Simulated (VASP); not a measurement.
OSZICAR of a VASP run on Ga$_{36}$N$_{35}$:

File OSZICAR:
```
...
RMM:   5    -0.419990228825E+03   -0.77534E-03   -0.19174E-02   791   0.269E-01    0.147E-01
RMM:   6    -0.419990461816E+03   -0.23299E-03   -0.30962E-03   772   0.111E-01    0.777E-02
RMM:   7    -0.419990517435E+03   -0.55619E-04   -0.73634E-04   790   0.516E-02    0.349E-02
RMM:   8    -0.419990523159E+03   -0.57241E-05   -0.13348E-04   741   0.233E-02    0.159E-02
RMM:   9    -0.419990526075E+03   -0.29157E-05   -0.32294E-05   491   0.118E-02
   2 F= -.41999053E+03 E0= -.41997624E+03  d E =-.400298E+00  mag=     3.0000
       N       E                     dE             d eps       ncg     rms          rms(c)
DAV:   1    -0.419994154857E+03   -0.36317E-02   -0.13744E+00   824   0.299E+00    0.230E-01
RMM:   2    -0.419996173631E+03   -0.20188E-02   -0.25345E-02   717   0.336E-01    0.101E-01
RMM:   3    -0.419996275079E+03   -0.10145E-03   -0.34698E-03   746   0.119E-01    0.658E-02
RMM:   4    -0.419996215887E+03    0.59192E-04   -0.72250E-04   720   0.548E-02    0.259E-02
RMM:   5    -0.419996233233E+03   -0.17347E-04   -0.18932E-04   802   0.260E-02    0.128E-02
RMM:   6    -0.419996234133E+03   -0.89954E-06   -0.21223E-05   454   0.101E-02
   3 F= -.41999623E+03 E0= -.41998195E+03  d E =-.406006E+00  mag=     3.0000
       N       E                     dE             d eps       ncg     rms          rms(c)
DAV:   1    -0.420039199983E+03   -0.42967E-01   -0.66579E+00   760   0.657E+00    0.559E-01
RMM:   2    -0.420049350553E+03   -0.10151E-01   -0.13622E-01   717   0.819E-01    0.271E-01
RMM:   3    -0.420049587726E+03   -0.23717E-03   -0.18571E-02   760   0.289E-01    0.168E-01
RMM:   4    -0.420049110351E+03    0.47738E-03   -0.38843E-03   724   0.130E-01    0.721E-02
RMM:   5    -0.420049170193E+03   -0.59842E-04   -0.11047E-03   789   0.643E-02    0.354E-02
RMM:   6    -0.420049175935E+03   -0.57422E-05   -0.19744E-04   762   0.275E-02    0.204E-02
RMM:   7    -0.420049178862E+03   -0.29272E-05   -0.40166E-05   523   0.124E-02
   4 F= -.42004918E+03 E0= -.42003498E+03  d E =-.529447E-01  mag=     3.0000
       N       E                     dE             d eps       ncg     rms          rms(c)
DAV:   1    -0.420050001019E+03   -0.82508E-03   -0.18070E-01   856   0.108E+00    0.925E-02
RMM:   2    -0.420050277026E+03   -0.27601E-03   -0.36939E-03   717   0.135E-01    0.443E-02
RMM:   3    -0.420050288332E+03   -0.11305E-04   -0.53321E-04   771   0.481E-02    0.274E-02
RMM:   4    -0.420050275692E+03    0.12640E-04   -0.10182E-04   715   0.213E-02    0.117E-02
RMM:   5    -0.420050276962E+03   -0.12704E-05   -0.26955E-05   471   0.106E-02
   5 F= -.42005028E+03 E0= -.42003610E+03  d E =-.540428E-01  mag=     3.0000
       N       E                     dE             d eps       ncg     rms          rms(c)
DAV:   1    -0.420064117002E+03   -0.13841E-01   -0.22746E+00   738   0.387E+00    0.295E-01
RMM:   2    -0.420067218109E+03   -0.31011E-02   -0.40985E-02   717   0.446E-01    0.133E-01
RMM:   3    -0.420067480575E+03   -0.26247E-03   -0.60946E-03   762   0.164E-01    0.867E-02
RMM:   4    -0.420067374383E+03    0.10619E-03   -0.10145E-03   726   0.684E-02    0.405E-02
RMM:   5    -0.420067385767E+03   -0.11384E-04   -0.27937E-04   763   0.346E-02    0.176E-02
RMM:   6    -0.420067389416E+03   -0.36487E-05   -0.53032E-05   567   0.146E-02
   6 F= -.42006739E+03 E0= -.42005318E+03  d E =-.171125E-01  mag=     3.0000
       N       E                     dE             d eps       ncg     rms          rms(c)
DAV:   1    -0.420068581833E+03   -0.11961E-02   -0.39869E-01   784   0.162E+00    0.125E-01
RMM:   2    -0.420069140543E+03   -0.55871E-03   -0.72762E-03   717   0.188E-01    0.565E-02
RMM:   3    -0.420069190818E+03   -0.50275E-04   -0.11004E-03   766   0.693E-02    0.370E-02
RMM:   4    -0.420069172012E+03    0.18805E-04   -0.17885E-04   724   0.289E-02    0.174E-02
RMM:   5    -0.420069173739E+03   -0.17266E-05   -0.48066E-05   563   0.146E-02
   7 F= -.42006917E+03 E0= -.42005495E+03  d E =-.188968E-01  mag=     3.0000
       N       E                     dE             d eps       ncg     rms          rms(c)
DAV:   1    -0.420072874350E+03   -0.37023E-02   -0.15013E+00   722   0.314E+00    0.219E-01
RMM:   2    -0.420074922664E+03   -0.20483E-02   -0.25933E-02   718   0.346E-01    0.947E-02
RMM:   3    -0.420075132601E+03   -0.20994E-03   -0.40651E-03   772   0.130E-01    0.688E-02
RMM:   4    -0.420075041176E+03    0.91425E-04   -0.63984E-04   724   0.556E-02    0.270E-02
RMM:   5    -0.420075049927E+03   -0.87510E-05   -0.17725E-04   764   0.272E-02    0.124E-02
RMM:   6    -0.420075051069E+03   -0.11422E-05   -0.29240E-05   485   0.115E-02
   8 F= -.42007505E+03 E0= -.42006082E+03  d E =-.587733E-02  mag=     3.0000
       N       E                     dE             d eps       ncg     rms          rms(c)
DAV:   1    -0.420075164798E+03   -0.11487E-03   -0.57790E-02   816   0.615E-01    0.438E-02
RMM:   2    -0.420075246565E+03   -0.81767E-04   -0.10162E-03   718   0.686E-02    0.195E-02
RMM:   3    -0.420075255660E+03   -0.90952E-05   -0.16641E-04   716   0.261E-02    0.140E-02
RMM:   4    -0.420075252256E+03    0.34043E-05   -0.24459E-05   463   0.110E-02
   9 F= -.42007525E+03 E0= -.42006102E+03  d E =-.607852E-02  mag=     3.0000
       N       E                     dE             d eps       ncg     rms          rms(c)
DAV:   1    -0.420076642472E+03   -0.13868E-02   -0.54300E-01   722   0.190E+00    0.135E-01
RMM:   2    -0.420077452544E+03   -0.81007E-03   -0.97352E-03   716   0.216E-01    0.603E-02
RMM:   3    -0.420077551564E+03   -0.99020E-04   -0.16379E-03   790   0.807E-02    0.444E-02
RMM:   4    -0.420077513715E+03    0.37849E-04   -0.23359E-04   724   0.343E-02    0.180E-02
RMM:   5    -0.420077514905E+03   -0.11902E-05   -0.56925E-05   612   0.163E-02
  10 F= -.42007751E+03 E0= -.42006328E+03  d E =-.226265E-02  mag=     3.0000
       N       E                     dE             d eps       ncg     rms          rms(c)
DAV:   1    -0.420077571076E+03   -0.57361E-04   -0.22173E-02   824   0.383E-01    0.294E-02
RMM:   2    -0.420077608904E+03   -0.37828E-04   -0.44015E-04   716   0.463E-02    0.138E-02
RMM:   3    -0.420077613845E+03   -0.49414E-05   -0.75575E-05   615   0.176E-02    0.102E-02
RMM:   4    -0.420077612436E+03    0.14088E-05   -0.13297E-05   433   0.815E-03
  11 F= -.42007761E+03 E0= -.42006338E+03  d E =-.236018E-02  mag=     3.0000
       N       E                     dE             d eps       ncg     rms          rms(c)
DAV:   1    -0.420078239477E+03   -0.62563E-03   -0.26663E-01   728   0.132E+00    0.905E-02
RMM:   2    -0.420078613083E+03   -0.37361E-03   -0.45162E-03   717   0.146E-01    0.381E-02
RMM:   3    -0.420078661601E+03   -0.48518E-04   -0.75573E-04   783   0.554E-02    0.287E-02
RMM:   4    -0.420078646492E+03    0.15109E-04   -0.98814E-05   717   0.224E-02    0.128E-02
RMM:   5    -0.420078646953E+03   -0.46116E-06   -0.28623E-05   474   0.116E-02
  12 F= -.42007865E+03 E0= -.42006442E+03  d E =-.103452E-02  mag=     3.0000
       N       E                     dE             d eps       ncg     rms          rms(c)
DAV:   1    -0.420078665046E+03   -0.18554E-04   -0.21090E-02   760   0.372E-01    0.265E-02
RMM:   2    -0.420078697220E+03   -0.32174E-04   -0.37615E-04   717   0.423E-02    0.115E-02
RMM:   3    -0.420078701722E+03   -0.45023E-05   -0.63089E-05   583   0.162E-02    0.857E-03
RMM:   4    -0.420078700854E+03    0.86777E-06   -0.10004E-05   435   0.704E-03
  13 F= -.42007870E+03 E0= -.42006447E+03  d E =-.108842E-02  mag=     3.0000
       N       E                     dE             d eps       ncg     rms          rms(c)
DAV:   1    -0.420078855588E+03   -0.15387E-03   -0.22390E-01   728   0.121E+00    0.877E-02
RMM:   2    -0.420079193868E+03   -0.33828E-03   -0.39092E-03   716   0.139E-01    0.401E-02
RMM:   3    -0.420079237259E+03   -0.43391E-04   -0.67784E-04   793   0.521E-02    0.275E-02
RMM:   4    -0.420079224788E+03    0.12470E-04   -0.81505E-05   704   0.203E-02    0.136E-02
RMM:   5    -0.420079224241E+03    0.54696E-06   -0.25927E-05   460   0.111E-02
  14 F= -.42007922E+03 E0= -.42006498E+03  d E =-.523387E-03  mag=     3.0000
       N       E                     dE             d eps       ncg     rms          rms(c)
DAV:   1    -0.420079228320E+03   -0.35322E-05   -0.17644E-03   856   0.108E-01    0.749E-03
RMM:   2    -0.420079230381E+03   -0.20608E-05   -0.27515E-05   483   0.115E-02    0.355E-03
RMM:   3    -0.420079230418E+03   -0.36796E-07   -0.32881E-06   390   0.426E-03    0.213E-03
RMM:   4    -0.420079230276E+03    0.14213E-06   -0.46585E-07   212   0.177E-03
  15 F= -.42007923E+03 E0= -.42006498E+03  d E =-.529422E-03  mag=     3.0000
       N       E                     dE             d eps       ncg     rms          rms(c)
DAV:   1    -0.420079206060E+03    0.24358E-04   -0.14618E-01   728   0.984E-01    0.708E-02
RMM:   2    -0.420079420886E+03   -0.21483E-03   -0.25288E-03   716   0.112E-01    0.312E-02
RMM:   3    -0.420079451087E+03   -0.30201E-04   -0.44518E-04   793   0.424E-02    0.221E-02
RMM:   4    -0.420079443161E+03    0.79269E-05   -0.53184E-05   609   0.168E-02
  16 F= -.42007944E+03 E0= -.42006518E+03  d E =-.212885E-03  mag=     3.0000
       N       E                     dE             d eps       ncg     rms          rms(c)
DAV:   1    -0.420079460422E+03   -0.93349E-05   -0.12637E-02   728   0.290E-01    0.201E-02
RMM:   2    -0.420079478825E+03   -0.18402E-04   -0.21813E-04   716   0.327E-02    0.857E-03
RMM:   3    -0.420079480313E+03   -0.14878E-05   -0.29810E-05   509   0.118E-02    0.571E-03
RMM:   4    -0.420079479656E+03    0.65654E-06   -0.47650E-06   408   0.493E-03
  17 F= -.42007948E+03 E0= -.42006522E+03  d E =-.249380E-03  mag=     3.0000
```

Problem. Which electronic solver shows in the log?

Solution. Each ionic step shown in full opens with blocked Davidson (DAV) and goes on with RMM-DIIS (RMM). The INCAR had ALGO = Fast.

Problem. How was spin treated?

Solution. Collinear spin (ISPIN = 2): the summary line carries one mag value, 3.00 μB in the cell.

Problem. Can the final energy be trusted as converged?

Solution. Self-consistency was reached. It stopped with EDIFF = 1E-5, NELM = 100, NSW = 60 and EDIFFG = -0.03 after 17 ionic steps (PBE GGA, plane waves, VASP's PBE PAW potentials (set 64)).  The supercell is sampled at Γ alone, which is coarse: total energies, pressure and levels can be off, energies of defects by several tenths of an eV.

The cell is a supercell with a defect, built from GaN (wurtzite): vac_N. The total moment is imposed (NUPDOWN), so this need not be the lowest spin state.
